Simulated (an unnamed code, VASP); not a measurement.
# Cross-check of TiS2 between VASP and the unnamed code, part 2 of 3

One calculation is typed for both programs; each brings its own data sets. How far apart do they land? The cell is taken from a series of runs on this material, whose earlier steps may have relaxed, scaled, displaced or heated it; both programs get it as it stands.

VASP 6.6.1 and the unnamed code.

So far: The structure; the unnamed code: zone-centre phonons, LDA, pair 1.

## 3. VASP: zone-centre phonons, LDA, pair 1

Level of this step: LDA, no spin polarisation; plane waves and PAW (Ti_sv, S) (VASP).

The same cell, functional (in two slightly different forms), mesh and smearing now go to VASP, with its own data sets.

Lines of VASP's logs that name or quote its potential files are left out.

INCAR reads:

```
SYSTEM = TiS2
PREC = Accurate
ENCUT = 500
EDIFF = 1E-08
NELM = 120
ISMEAR = 1
SIGMA = 0.2
LREAL = .FALSE.
ALGO = Normal
GGA = PW92
NBANDS = 18
LASPH = .TRUE.
LORBIT = 11
LWAVE = .FALSE.
LCHARG = .FALSE.
ISIF = 2
IBRION = 8
GGA_COMPAT = .FALSE.
NELMDL = -8
KPAR = 2
```

POSCAR reads:

```
TiS2
1.0
    3.4529036584      0.0000000000      0.0000000000
   -1.7264518292      2.8752906586      0.0000000000
    0.0000000000      0.0000000000     29.5040000000
Ti S
1 2
Direct
    0.0000000000      0.0000000000      0.3389370933
    0.3360414392      0.6720828784      0.3859316793
    0.6639585608      0.3279171216      0.2919425073
```

KPOINTS reads:

```
Automatic mesh
0
Gamma
15 15 1
0 0 0
```

The projector-augmented-wave data sets are Ti_sv and S (LDA family, release 64).

On the command line:

```sh
$ mpirun -np 2 vasp_std
```

Numbers of over 12 decimals in the logs are rounded to 6 here.

The program printed:

```text
[banner, memory and clock lines left out]
running    2 mpi-ranks, on    1 nodes
 distrk:  each k-point on    1 cores,    2 groups
 distr:  one band on    1 cores,    1 groups

 POSCAR found type information on POSCAR TiS
 POSCAR found :  2 types and       3 ions
|                                                                             |
|               ----> ADVICE to this user running VASP <----                  |
|                                                                             |
|     You enforced a specific xc type in the INCAR file but a different       |
|     [... a line on the potential file left out ...]
|     I HOPE YOU KNOW WHAT YOU ARE DOING!                                     |
|                                                                             |

 LDA part: xc-table for (Slater(with rela. corr.)+PW92), standard interpolation
 POSCAR, INCAR and KPOINTS ok, starting setup
 FFT: planning ... GRIDC
 FFT: planning ... GRID_SOFT
 FFT: planning ... GRID
 WAVECAR not read
 entering main loop
       N       E                     dE             d eps       ncg     rms          rms(c)
DAV:   1     0.173572708773E+03    0.17357E+03   -0.10541E+04  2816   0.977E+02
DAV:   2     0.157147414534E+01   -0.17200E+03   -0.16787E+03  3044   0.244E+02
DAV:   3    -0.242504249747E+02   -0.25822E+02   -0.25706E+02  3910   0.876E+01
DAV:   4    -0.253790906080E+02   -0.11287E+01   -0.11266E+01  3170   0.182E+01
DAV:   5    -0.254609141527E+02   -0.81824E-01   -0.81806E-01  3566   0.382E+00
DAV:   6    -0.254618020636E+02   -0.88791E-03   -0.88788E-03  3328   0.486E-01
DAV:   7    -0.254618326126E+02   -0.30549E-04   -0.30549E-04  3524   0.764E-02
DAV:   8    -0.254618328925E+02   -0.27990E-06   -0.28053E-06  3400   0.853E-03    0.147E+01
DAV:   9    -0.227748341280E+02    0.26870E+01   -0.28143E+01  3070   0.464E+01    0.105E+01
DAV:  10    -0.222112300732E+02    0.56360E+00   -0.16725E+01  3046   0.321E+01    0.615E+00
DAV:  11    -0.218899005973E+02    0.32133E+00   -0.41046E+00  2544   0.170E+01    0.287E+00
DAV:  12    -0.217995609468E+02    0.90340E-01   -0.44764E-01  2638   0.565E+00    0.863E-01
DAV:  13    -0.217948647527E+02    0.46962E-02   -0.23034E-02  2952   0.114E+00    0.559E-01
DAV:  14    -0.217969844576E+02   -0.21197E-02   -0.98180E-03  2704   0.629E-01    0.479E-01
[...]
DAV:  26    -0.217939680721E+02   -0.22788E-05   -0.47055E-08  2764   0.135E-03    0.416E-04
DAV:  27    -0.217939711789E+02   -0.31068E-05   -0.14308E-07  2512   0.140E-03    0.498E-04
DAV:  28    -0.217939715590E+02   -0.38011E-06   -0.62858E-09  2414   0.620E-04    0.324E-04
DAV:  29    -0.217939718529E+02   -0.29390E-06   -0.56708E-09  1996   0.315E-04    0.960E-05
DAV:  30    -0.217939719085E+02   -0.55627E-07   -0.45250E-10  1814   0.162E-04    0.990E-05
DAV:  31    -0.217939719297E+02   -0.21234E-07    0.12919E-10  1424   0.718E-05    0.648E-05
DAV:  32    -0.217939719407E+02   -0.10951E-07    0.62096E-11  1612   0.711E-05    0.156E-05
DAV:  33    -0.217939719420E+02   -0.13288E-08    0.24302E-10  1524   0.281E-05
   1 F= -.21793972E+02 E0= -.21795045E+02  d E =0.321787E-02
 Linear response reoptimize wavefunctions to high precision
DAV:   1    -0.217939719431E+02   -0.11119E-08    0.25089E-10  1458   0.174E-05
DAV:   2    -0.217939719431E+02   -0.12733E-10    0.25884E-10  1516   0.841E-06
 Linear response DOF=           6
 Linear response progress:
  Degree of freedom:   1/  6
       N       E                     dE             d eps       ncg     rms          rms(c)
RMM:   1    -0.695728278157E+00   -0.69573E+00    0.14972E+01  2321   0.126E+02
RMM:   2    -0.672235585474E+00    0.23493E-01   -0.28604E-01  3923   0.448E+00    0.244E-01
RMM:   3    -0.669591997716E+00    0.26436E-02   -0.23045E-02  4596   0.989E-01    0.127E-01
[...]
RMM:  16    -0.661764351609E+00    0.48182E-06   -0.43756E-06  6076   0.186E-03    0.241E-05
RMM:  17    -0.661764697433E+00   -0.34582E-06   -0.33284E-06  5551   0.163E-03    0.121E-05
RMM:  18    -0.661764694025E+00    0.34079E-08   -0.33120E-06  6039   0.144E-03    0.138E-05
RMM:  19    -0.661764719843E+00   -0.25818E-07   -0.24852E-06  6250   0.128E-03    0.231E-05
RMM:  20    -0.661764838171E+00   -0.11833E-06   -0.22841E-06  5768   0.116E-03    0.411E-05
RMM:  21    -0.661764862359E+00   -0.24188E-07   -0.15880E-06  5462   0.105E-03    0.421E-05
RMM:  22    -0.661764910400E+00   -0.48041E-07   -0.17834E-06  6127   0.960E-04    0.511E-05
RMM:  23    -0.661764942512E+00   -0.32112E-07   -0.14104E-06  5814   0.882E-04    0.575E-05
RMM:  24    -0.661764986654E+00   -0.44141E-07   -0.13841E-06  5565   0.812E-04    0.646E-05
RMM:  25    -0.661765048939E+00   -0.62285E-07   -0.10595E-06  5220   0.753E-04    0.681E-05
RMM:  26    -0.661765104844E+00   -0.55905E-07   -0.12051E-06  5503   0.697E-04    0.723E-05
RMM:  27    -0.661765028923E+00    0.75921E-07   -0.92924E-07  5667   0.651E-04    0.740E-05
 first order change of Fermi-energy   0.80270E-02
 force on displaced ion       1 direction 2 :   0.000  -2.544  -0.968
 Linear response progress:
  Degree of freedom:   3/  6
       N       E                     dE             d eps       ncg     rms          rms(c)
RMM:   1    -0.827897105993E+00   -0.82790E+00    0.18166E+01  2309   0.129E+02
[...]
RMM:  19    -0.801477897055E+00   -0.56585E-06   -0.48880E-06  5132   0.246E-03    0.398E-04
RMM:  20    -0.801477746886E+00    0.15017E-06   -0.35580E-06  5672   0.210E-03    0.429E-04
RMM:  21    -0.801477551129E+00    0.19576E-06   -0.51119E-06  5365   0.185E-03    0.436E-04
 first order change of Fermi-energy   0.15394E-03
 force on displaced ion       1 direction 3 :   0.000  -0.966 -13.897
 Linear response progress:
  Degree of freedom:   4/  6
       N       E                     dE             d eps       ncg     rms          rms(c)
RMM:   1    -0.115447778151E+00   -0.11545E+00   -0.17589E-01 10071   0.199E+00
RMM:   2    -0.976811860055E-01    0.17767E-01   -0.11864E-02  8015   0.653E-01    0.116E-01
RMM:   3    -0.982458075516E-01   -0.56462E-03   -0.13581E-03  8695   0.212E-01    0.532E-02
RMM:   4    -0.986707826667E-01   -0.42498E-03   -0.57331E-04  9750   0.102E-01    0.207E-02
RMM:   5    -0.988290715912E-01   -0.15829E-03   -0.11767E-04 10351   0.467E-02    0.101E-02
RMM:   6    -0.988046848966E-01    0.24387E-04   -0.26321E-05  9677   0.228E-02    0.650E-03
RMM:   7    -0.988054592859E-01   -0.77439E-06   -0.13858E-05  9763   0.122E-02    0.217E-03
RMM:   8    -0.988151799187E-01   -0.97206E-05   -0.90132E-06 10857   0.583E-03    0.113E-03
RMM:   9    -0.988162219539E-01   -0.10420E-05    0.85065E-06 10759   0.292E-03    0.469E-04
RMM:  10    -0.988164800957E-01   -0.25814E-06   -0.50068E-06 10843   0.160E-03    0.106E-04
RMM:  11    -0.988158468296E-01    0.63327E-06    0.77640E-07 10987   0.921E-04    0.677E-05
RMM:  12    -0.988159047616E-01   -0.57932E-07   -0.37104E-06 11004   0.537E-04    0.519E-05
RMM:  13    -0.988157249534E-01    0.17981E-06    0.37545E-07 11127   0.335E-04    0.206E-05
RMM:  14    -0.988157922735E-01   -0.67320E-07   -0.16567E-06 11064   0.221E-04    0.105E-05
RMM:  15    -0.988158309645E-01   -0.38691E-07    0.29254E-07 11181   0.159E-04    0.546E-06
RMM:  16    -0.988158451928E-01   -0.14228E-07   -0.40060E-07 11135   0.123E-04    0.195E-06
RMM:  17    -0.988158533058E-01   -0.81130E-08    0.49525E-08 10984   0.103E-04    0.201E-06
 first order change of Fermi-energy  -0.18384E-02
 force on displaced ion       2 direction 1 :  -4.100   0.008  -0.002
 Linear response progress:
  Degree of freedom:   5/  6
       N       E                     dE             d eps       ncg     rms          rms(c)
RMM:   2    -0.964842059989E-01    0.17516E-01   -0.11776E-02  4558   0.647E-01    0.115E-01
RMM:   3    -0.970520319724E-01   -0.56783E-03   -0.13604E-03  4866   0.211E-01    0.543E-02
RMM:   4    -0.974745317031E-01   -0.42250E-03   -0.56228E-04  5155   0.110E-01    0.289E-02
RMM:   5    -0.975745669752E-01   -0.10004E-03   -0.12230E-04  5104   0.652E-02    0.188E-02
RMM:   6    -0.976350114619E-01   -0.60444E-04   -0.35260E-05  5391   0.345E-02    0.678E-03
RMM:   7    -0.976124466469E-01    0.22565E-04   -0.18266E-05  5936   0.170E-02    0.254E-03
RMM:   8    -0.976185440308E-01   -0.60974E-05   -0.43171E-05  6111   0.725E-03    0.951E-04
RMM:   9    -0.976233976769E-01   -0.48536E-05    0.81759E-06  6177   0.359E-03    0.585E-04
RMM:  10    -0.976246112836E-01   -0.12136E-05   -0.53005E-06  6104   0.195E-03    0.221E-04
RMM:  11    -0.976240424848E-01    0.56880E-06    0.29809E-06  6260   0.110E-03    0.102E-04
RMM:  12    -0.976239286702E-01    0.11381E-06   -0.56203E-06  6252   0.641E-04    0.768E-05
RMM:  13    -0.976237961783E-01    0.13249E-06   -0.32212E-08  6271   0.376E-04    0.287E-05
RMM:  14    -0.976238174639E-01   -0.21286E-07   -0.16944E-06  6254   0.236E-04    0.144E-05
RMM:  15    -0.976238391237E-01   -0.21660E-07   -0.46270E-08  6219   0.158E-04    0.112E-05
RMM:  16    -0.976238809997E-01   -0.41876E-07   -0.35304E-07  6231   0.115E-04    0.612E-06
RMM:  17    -0.976239057267E-01   -0.24727E-07   -0.10990E-07  6022   0.921E-05    0.518E-06
RMM:  18    -0.976238896500E-01    0.16077E-07    0.47219E-08  6176   0.767E-05    0.206E-06
RMM:  19    -0.976238865136E-01    0.31364E-08    0.31245E-09  6259   0.670E-05    0.112E-06
 first order change of Fermi-energy  -0.15936E+00
 force on displaced ion       2 direction 2 :   0.000  -4.275  -0.456
 Linear response progress:
  Degree of freedom:   6/  6
       N       E                     dE             d eps       ncg     rms          rms(c)
RMM:   1    -0.167160322039E+00   -0.16716E+00   -0.17173E-01  5703   0.205E+00
RMM:   2    -0.148168861086E+00    0.18991E-01   -0.12810E-02  4686   0.639E-01    0.178E-01
RMM:   3    -0.148516772453E+00   -0.34791E-03   -0.13768E-03  4395   0.267E-01    0.133E-01
RMM:   4    -0.148569596231E+00   -0.52824E-04   -0.68197E-04  4596   0.204E-01    0.683E-02
RMM:   5    -0.148668814075E+00   -0.99218E-04   -0.26735E-04  4776   0.103E-01    0.296E-02
RMM:   6    -0.148709184315E+00   -0.40370E-04   -0.10665E-04  5430   0.545E-02    0.171E-02
RMM:   7    -0.148677432173E+00    0.31752E-04   -0.25023E-05  5755   0.270E-02    0.951E-03
RMM:   8    -0.148665515309E+00    0.11917E-04   -0.22510E-05  5318   0.145E-02    0.332E-03
RMM:   9    -0.148675952210E+00   -0.10437E-04   -0.11814E-05  5876   0.725E-03    0.191E-03
RMM:  10    -0.148672030423E+00    0.39218E-05    0.10720E-05  5761   0.406E-03    0.482E-04
RMM:  11    -0.148670895309E+00    0.11351E-05   -0.82307E-06  5990   0.212E-03    0.301E-04
RMM:  12    -0.148669694730E+00    0.12006E-05   -0.12979E-07  5942   0.107E-03    0.850E-05
RMM:  13    -0.148669098033E+00    0.59670E-06   -0.32131E-06  5393   0.830E-04    0.265E-04
RMM:  14    -0.148668918740E+00    0.17929E-06   -0.57185E-07  5824   0.527E-04    0.596E-05
[...]
RMM:  19    -0.148668418652E+00    0.12129E-07   -0.34205E-07  5453   0.132E-04    0.886E-06
RMM:  20    -0.148668414130E+00    0.45219E-08    0.24128E-07  5520   0.117E-04    0.307E-06
RMM:  21    -0.148668416325E+00   -0.21951E-08   -0.13828E-07  5836   0.103E-04    0.161E-06
RMM:  22    -0.148668415899E+00    0.42560E-09    0.28968E-07  5915   0.946E-05    0.107E-06
RMM:  23    -0.148668412929E+00    0.29708E-08   -0.28174E-07  5628   0.918E-05    0.751E-07
RMM:  24    -0.148668410787E+00    0.21417E-08   -0.17238E-07  5636   0.889E-05    0.452E-07
RMM:  25    -0.148668413596E+00   -0.28092E-08   -0.13981E-07  5619   0.880E-05    0.604E-07
RMM:  26    -0.148668413067E+00    0.52902E-09    0.28642E-08  4778   0.870E-05    0.742E-07
 first order change of Fermi-energy  -0.72735E+00
 force on displaced ion       2 direction 3 :   0.000  -0.436  -9.763
 Linear response finished
```

Hardware: 2 MPI ranks of AMD EPYC 9R45 (Zen 5), shared host.

Parts of OUTCAR (step 3):

```text
ion  position               nearest neighbor table
   1  0.000  0.000  0.339-   3 2.38   2 2.38   3 2.41   3 2.41   2 2.41   2 2.41
   2  0.336  0.672  0.386-   1 2.38   1 2.41   1 2.41
   3  0.664  0.328  0.292-   1 2.38   1 2.41   1 2.41

  LATTYP: Found a base centered orthorhombic cell.
 ALAT       =     3.4529036584
 B/A-ratio  =     1.6654334688
 C/A-ratio  =     8.5446925020

 Subroutine GETGRP returns: Found  4 space group operations
 (whereof  2 operations were pure point group operations)

The static configuration has the point symmetry C_1h.
 The point group associated with its full space group is C_2h.

 Found     64 irreducible k-points:

   k-points           NKPTS =     64   k-points in BZ     NKDIM =     64   number of bands    NBANDS=     18

   dimension x,y,z NGX =    28 NGY =   24 NGZ =  216
   dimension x,y,z NGXF=    56 NGYF=   48 NGZF=  432

   ENCUT  =  500.0 eV  36.75 Ry    6.06 a.u.   6.30  6.11 53.79*2*pi/ulx,y,z

   NELECT =      24.0000    total number of electrons

 k-points in reciprocal lattice and weights: Automatic mesh
   0.00000000  0.00000000  0.00000000       0.004
   0.06666667  0.00000000  0.00000000       0.018
   0.13333333 -0.00000000  0.00000000       0.018
   0.20000000  0.00000000  0.00000000       0.018
   0.26666667 -0.00000000  0.00000000       0.018
   0.33333333 -0.00000000  0.00000000       0.018
   0.40000000 -0.00000000  0.00000000       0.018
   0.46666667  0.00000000  0.00000000       0.018
   0.00000000  0.06666667  0.00000000       0.009
[...]
0.00000000  0.46666667  0.00000000       0.009
   0.06666667  0.46666667  0.00000000       0.009

 average (electrostatic) potential at core
       1 -85.3458       2 -95.3125       3 -95.3125

  Total       -1.8969093     -0.3855346     -0.0118945      0.0000000      0.0009793      0.0000000
  in kB      -10.3755241     -2.1087586     -0.0650593      0.0000000      0.0053566      0.0000000
  external PRESSURE =      -4.1831140 kB  Pullay stress =       0.0000000 kB

  energy-cutoff  :      500.00
  volume of cell :      292.92
      direct lattice vectors                 reciprocal lattice vectors
     3.452903658  0.000000000  0.000000000     0.289611324  0.173895463  0.000000000
    -1.726451829  2.875290659  0.000000000     0.000000000  0.347790926  0.000000000
     0.000000000  0.000000000 29.504000000     0.000000000  0.000000000  0.033893709

 POSITION                                       TOTAL-FORCE (eV/Angst)
 -----------------------------------------------------------------------------------
      0.00000      0.00000     10.00000         0.000000      0.000000      0.000000
      0.00000      1.93243     11.38653         0.000000      0.000488      0.005134
      1.72645      0.94286      8.61347         0.000000     -0.000488     -0.005134
 -----------------------------------------------------------------------------------
    total drift:                               -0.000001      0.000000      0.000035

 Eigenvectors and eigenvalues of the dynamical matrix
 ----------------------------------------------------

   1 f  =   11.166718 THz    70.162558 2PiTHz  372.481614 cm-1    46.181813 meV
             X         Y         Z           dx          dy          dz
      0.000000  0.000000 10.000000     0.000000   -0.063891   -0.753751
      0.000000  1.932434 11.386528     0.000000    0.039480    0.460793
      1.726452  0.942857  8.613472    -0.000000    0.039480    0.460793

   2 f  =    9.799909 THz    61.574641 2PiTHz  326.889763 cm-1    40.529147 meV
             X         Y         Z           dx          dy          dz
      0.000000  0.000000 10.000000     0.000000   -0.000000   -0.000000
      0.000000  1.932434 11.386528     0.000000    0.052978    0.705119
      1.726452  0.942857  8.613472    -0.000000   -0.052978   -0.705119

   3 f  =    7.434917 THz    46.714962 2PiTHz  248.002138 cm-1    30.748332 meV
             X         Y         Z           dx          dy          dz
      0.000000  0.000000 10.000000     0.000000   -0.000000   -0.000000
      0.000000  1.932434 11.386528     0.000000    0.705119   -0.052978
      1.726452  0.942857  8.613472    -0.000000   -0.705119    0.052978

   4 f  =    7.273046 THz    45.697895 2PiTHz  242.602695 cm-1    30.078887 meV
             X         Y         Z           dx          dy          dz
      0.000000  0.000000 10.000000     0.000000    0.000000   -0.000000
      0.000000  1.932434 11.386528    -0.707107    0.000000   -0.000000
      1.726452  0.942857  8.613472     0.707107   -0.000000    0.000000

   5 f  =    4.762773 THz    29.925388 2PiTHz  158.869023 cm-1    19.697240 meV
             X         Y         Z           dx          dy          dz
      0.000000  0.000000 10.000000     0.759237    0.000000    0.000000
      0.000000  1.932434 11.386528    -0.460195   -0.000000    0.000000
      1.726452  0.942857  8.613472    -0.460195   -0.000000    0.000000

   6 f  =    4.679915 THz    29.404772 2PiTHz  156.105153 cm-1    19.354564 meV
             X         Y         Z           dx          dy          dz
      0.000000  0.000000 10.000000    -0.000000    0.754822   -0.064598
      0.000000  1.932434 11.386528     0.000000   -0.459916    0.038901
      1.726452  0.942857  8.613472     0.000000   -0.459916    0.038901

   7 f/i=    0.004278 THz     0.026881 2PiTHz    0.142706 cm-1     0.017693 meV
             X         Y         Z           dx          dy          dz
      0.000000  0.000000 10.000000     0.000000   -0.012541   -0.653874
      0.000000  1.932434 11.386528     0.000000   -0.009610   -0.534840
      1.726452  0.942857  8.613472     0.000000   -0.009610   -0.534840

   8 f/i=    0.008255 THz     0.051869 2PiTHz    0.275362 cm-1     0.034141 meV
             X         Y         Z           dx          dy          dz
      0.000000  0.000000 10.000000     0.000000   -0.652691    0.011643
      0.000000  1.932434 11.386528     0.000000   -0.535562    0.010159
      1.726452  0.942857  8.613472     0.000000   -0.535562    0.010159

   9 f/i=    0.018758 THz     0.117862 2PiTHz    0.625711 cm-1     0.077578 meV
             X         Y         Z           dx          dy          dz
      0.000000  0.000000 10.000000     0.650815    0.000000    0.000000
      0.000000  1.932434 11.386528     0.536861    0.000000    0.000000
      1.726452  0.942857  8.613472     0.536861    0.000000    0.000000

 ELASTIC MODULI CONTR FROM IONIC RELAXATION (kBar)
 Direction    XX          YY          ZZ          XY          YZ          ZX
 --------------------------------------------------------------------------------
 XX         -85.9699    -62.3885   -139.9596     -0.0000     39.6304      0.0000
 YY         -62.3885    -93.5548   -142.7538     -0.0000    -56.7814      0.0000
 ZZ        -139.9596   -142.7538   -262.9882     -0.0000     -8.4528      0.0000
 XY          -0.0000     -0.0000     -0.0000    -11.6705     -0.0000     38.5831
 YZ          39.6304    -56.7814     -8.4528     -0.0000   -169.8309      0.0000
 ZX           0.0000      0.0000      0.0000     38.5831      0.0000   -127.5565
 --------------------------------------------------------------------------------
```

## 4. Comparison

Known differences besides the potentials themselves: the unnamed code cuts the interaction across the vacuum, VASP repeats the sheet without a dipole correction; the cutoff is 420 eV in the unnamed code and 500 eV in VASP; VASP's log shows a relativistic correction to its local exchange, the unnamed code's none. Total energies have different zeros and are not compared.

Compared:

| quantity | unnamed code | VASP | difference |
| --- | --- | --- | --- |
| optical mode 1 (cm⁻¹) | 154.9 | 156.1 | -0.77 % |
| optical mode 2 (cm⁻¹) | 157.8 | 158.9 | -0.67 % |
| optical mode 3 (cm⁻¹) | 242.6 | 242.6 | +0.00 % |
| optical mode 4 (cm⁻¹) | 248.3 | 248.0 | +0.13 % |
| optical mode 5 (cm⁻¹) | 327.2 | 326.9 | +0.09 % |
| optical mode 6 (cm⁻¹) | 372.5 | 372.5 | +0.00 % |

Modes are paired by rising frequency, not by their patterns, so a pair may set unlike modes beside each other; they are those without the splitting of longitudinal modes. Where the cell holds vacuum, a pressure given here is an average over it and none of the material.

(Continued in part 3 of 3.)

[Lines on the potential files, build, host, timing and source positions are cut from VASP's logs without a mark.]

[Logs are printed without paths, hosts, clocks, repeated set-up lines and the standing remarks that a program may print on its own settings, such as how far it seeks lower states.]

[Hosts, paths, dates, database ids (printed as entryN), source tags and the programs' standing remarks are cut or masked in the printed files.]

[VASP runs that did not converge can be left out without a line of their own.]
